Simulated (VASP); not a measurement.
A convergence study with VASP on La2O3 (space group no. 164 when undisturbed): a few settings are varied, all else stays as given below, so the limit is that of these other settings. One atom is moved off its site, so that forces are finite.

```
CELL_PARAMETERS angstrom
      1.97985    -3.42920     0.00000
      1.97985     3.42920     0.00000
      0.00000     0.00000     6.16065
ATOMIC_POSITIONS crystal
  La 0.33333 0.66667 0.25512
  La 0.66667 0.33333 0.75300
  O  0.00000 0.00000 0.00000
  O  0.33333 0.66667 0.64700
  O  0.66667 0.33333 0.35300
```

The numbers are results of PBE GGA, VASP's PBE PAW potentials (set 64) (plane waves; VASP), not measurements. The last row used: 400 eV cut-off, 7×7×4 Γ-centred mesh, Fermi-Dirac smearing of 0.050 eV, potentials La O.

| setting | pressure (GPa) | largest force (eV/Å) | irreducible k-points |
|---|---|---|---|
| NBANDS = 20 | -3.97 | 0.556 | 28 |
| NBANDS = 21 | -3.96 | 0.556 | 28 |
| NBANDS = 22 | -3.95 | 0.556 | 28 |
| NBANDS = 23 | -3.94 | 0.556 | 28 |
| NBANDS = 24 | -3.95 | 0.556 | 28 |
| NBANDS = 26 | -3.96 | 0.557 | 28 |
| NBANDS = 30 | -3.96 | 0.557 | 28 |
| NBANDS = 36 | -3.96 | 0.556 | 28 |
| NBANDS = 52 | -3.96 | 0.555 | 28 |

The number of bands hardly matters here: from 20 to 52 bands, the pressure stays between -3.97 and -3.94 GPa and the largest force between 0.555 and 0.557 eV/Å, with no steady trend.

VASP warned of too few bands at NBANDS = 20.

Left out are rungs that failed or repeat a setting and relaxations that didn't move; long series are thinned to 24 rows.

The structure is a typed La2O3 crystal (space group no. 164). The cell was not relaxed at this level, it is distorted from the ideal structure.
